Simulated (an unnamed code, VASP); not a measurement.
## Two plane-wave programs on BiO6

```
CELL_PARAMETERS angstrom
4.28306 0.00000 0.00000
0.00000 4.28306 0.00000
0.00000 0.00000 4.28306
ATOMIC_POSITIONS crystal
Bi 0.00000 0.00000 0.00000
O 0.50000 0.50000 0.20700
O 0.50000 0.50000 0.79300
O 0.20700 0.50000 0.50000
O 0.79300 0.50000 0.50000
O 0.50000 0.20700 0.50000
O 0.50000 0.79300 0.50000
```

Change from the starting cell: species swapped into the PrB6 type (Pm-3m, No. 221).

Alike in both runs: task relaxation of cell and atoms; functional PBE; k mesh 4 × 4 × 4; occupations gaussian, width 0.1 eV; no spin polarisation.

```csv
,VASP,unnamed code
version,VASP 6.6.1,unnamed code
potentials or method,"VASP PAW PBE potentials, release 64 (Bi_d, O)","scalar-relativistic, plane waves, PAW"
plane-wave cutoff (eV),600,420
valence electrons in the cell,51,51
```

The unnamed code gave:

| Property | Result |
| --- | --- |
| gap on the k mesh at the Fermi level, each at its own relaxed structure (eV) | none |
| relaxed volume (Å³/atom) | 16.72 |
| relaxed cell length with the largest relative difference (Å) | 4.891 |
| energy change over the relaxation (meV/atom) | -1614 |

Which values does VASP return?

gap on the k mesh at the Fermi level, each at its own relaxed structure (eV): none; relaxed volume (Å³/atom): 16.25; relaxed cell length with the largest relative difference (Å): 4.845; energy change over the relaxation (meV/atom): -1544.

A gap of «none» marks a metal or a gap that the smearing closes.

Caveats: the k mesh is coarse (spacing up to 0.37 Å⁻¹), so the values aren't converged; the volume moved by over 15 %; spin-orbit coupling is left out, which moves the levels of the heavy elements; an odd number of electrons without spin polarisation forces a metal; a magnetic or distorted state may lie lower.

How long it took:

- unnamed code: 30 s of wall time on 1 thread of an Arm Neoverse V1, started by `dft run input.yaml --threads 1 --pin off --max-ram 2048MiB --backend cpu --events-out ev --progress --plain --runs-dir out`.

Each time is that of a single run on a host shared with other jobs, which can slow it. The unnamed code's time covers its whole relaxation, of 14 steps. The unnamed code was a development build. These times show the scale of the cost.
